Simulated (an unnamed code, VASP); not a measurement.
## LaScF2: VASP beside the unnamed code

INCAR

```
SYSTEM = LaScF2
PREC     = Accurate       ! precision mode
ENCUT    = 520            ! plane-wave cutoff, eV
EDIFF    = 1E-6           ! SCF threshold, eV
ISMEAR   = 0              ! smearing method
SIGMA    = 0.1            ! smearing width, eV
LREAL    = .FALSE.        ! projectors in reciprocal space
LASPH    = .TRUE.         ! aspherical terms in the spheres
NELM     = 80             ! most SCF steps
ALGO     = Normal         ! electronic algorithm
ISIF     = 2              ! what is computed and relaxed
LWAVE    = .FALSE.        ! write WAVECAR
LCHARG   = .FALSE.        ! write CHGCAR
GGA      = PE             ! functional
NBANDS   = 26             ! bands
```

The input KPOINTS:

```
Automatic mesh
0
G
  6 6 2
  0 0 0
```

File POSCAR:

```
LaScF2
1.0
    3.6379098500      0.0000000000      0.0000000000
   -1.8189549300      3.1505223500      0.0000000000
    0.0000000000      0.0000000000      7.6569771400
La Sc F
1 1 2
Direct
    0.0000000000      0.0000000000      0.5000000000
    0.0000000000      0.0000000000      0.0000000000
    0.0000000000      0.0000000000      0.2545583300
    0.0000000000      0.0000000000      0.7454416700
```

Input for the unnamed code:

```yaml
crystal:
  lattice:
    - [3.63790985, 0.0, 0.0]
    - [-1.81895493, 3.15052235, 0.0]
    - [0.0, 0.0, 7.65697714]
  atoms:
    - { symbol: La, position: [0.0, 0.0, 0.5] }
    - { symbol: Sc, position: [0.0, 0.0, 0.0] }
    - { symbol: F, position: [0.0, 0.0, 0.25455833] }
    - { symbol: F, position: [0.0, 0.0, 0.74544167] }
basis:
  ecutwfc: 420
kpoints:
  mp_grid: { grid: [6, 6, 2] }
hamiltonian:
  xc: pbe
scf:
  occupations: { method: gaussian, width: 0.1 }
  lower_state_search: "off"
output:
  forces: true
  stress: true
  eigenvalues: true
```

Alike in both runs: task single point; functional PBE; k mesh 6 × 6 × 2; occupations gaussian, width 0.1 eV; no spin polarisation.

|  | VASP | unnamed code |
| --- | --- | --- |
| version | VASP 6.6.1 | unnamed code |
| potentials or method | VASP PAW PBE potentials, release 64 (La, Sc_sv, F) | scalar-relativistic, plane waves, PAW |
| plane-wave cutoff (eV) | 520 | 420 |
| valence electrons in the cell | 36 | 36 |

```tsv
	VASP	unnamed code	unnamed code less VASP
gap on the k mesh at the Fermi level (eV)	0.13	0.13	-0.002
least direct gap on the mesh (eV)	0.19	0.18	-0.008
rms of the force components (eV/Å)	3.226	3.238	+0.0117
```

Atom by atom the forces differ by 0.012 eV/Å (rms over components). With one functional, cell and mesh, what is left measures potentials, basis and numerics.

Caveats: spin-orbit coupling is left out, which moves the levels of the heavy elements; forces of over 1 eV/Å show positions far from the minimum, so gaps and moduli don't describe the material at rest.

Time and hardware:

- unnamed code: 5.1 s of wall time on 1 thread of an Intel Xeon at 2.5 GHz (Skylake/Cascade Lake), started by `dft run input.yaml --threads 1 --pin off --max-ram 2560MiB --backend cpu --events-out ev --progress --plain --runs-dir out`.

Each run was timed once on a host shared with other jobs, which can slow it. A time includes anything else that the run computed. The unnamed code was a development build. These times show the scale of the cost.
